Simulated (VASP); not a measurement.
VASP runs on NiAl (CsCl type) share one base input (PBE GGA, plane waves, VASP's PBE PAW potentials (set 64)) and change the settings named in each case.

POSCAR:
```
NiAl
5.780
  0.5000000000   0.0000000000   0.0000000000
  0.0000000000   0.5000000000   0.0000000000
  0.0000000000   0.0000000000   0.5000000000
Al Ni
1 1
Direct
  0.5000000000   0.5000000000   0.5000000000
  0.0000000000   0.0000000000   0.0000000000
```

**INCAR**
```
SIGMA = 0.1   # width (eV)
SYSTEM = NiAl
ENCUT = 400
LASPH = T
ISMEAR = 1
EDIFF = 1E-6
NELM = 100   # most electronic steps
PREC = Accurate
ISIF = 2
ALGO = Normal
LMAXMIX = 4   # l cut-off of mixed one-centre charges
LWAVE = F
GGA = PE   # PBE
LREAL = F
LCHARG = F
```

### KPOINTS
```
Regular mesh
0
Gamma
11 11 11
0 0 0
```

POTCAR, in this order: Al Ni (PBE.64 set). Program: vasp_std.

| change | pressure (GPa) | electronic steps |
|---|---|---|
| base run | 0.48 | 13 |
| ALGO = Fast | 1.14 | 15 |
| ALGO = VeryFast | 0.62 | 20 |
| ALGO = All | 0.45 | 18 |
| ALGO = Damped | 0.50 | 26 |
| ALGO = Conjugate | 0.45 | 18 |

Left out are runs that ran out of time, are held back, or changed the cell or the kind of run, fixed moments of cells without a moment, rows past the twelfth, gaps on odd meshes, pressures of charged cells and columns that barely move.

ALGO changes only the route to the ground state, and all six runs end at practically the same energy. The spread in pressure is leftover self-consistency error at EDIFF = 1E-6, to which the stress is more sensitive than the energy. It is no property of NiAl, and a tighter EDIFF should shrink it.

The compound is NiAl in the CsCl type structure. The cell was not relaxed at this level. The run is not spin-polarised, so no magnetic state was tried. The electron count is odd and the run is not spin-polarised, which forces a metal.
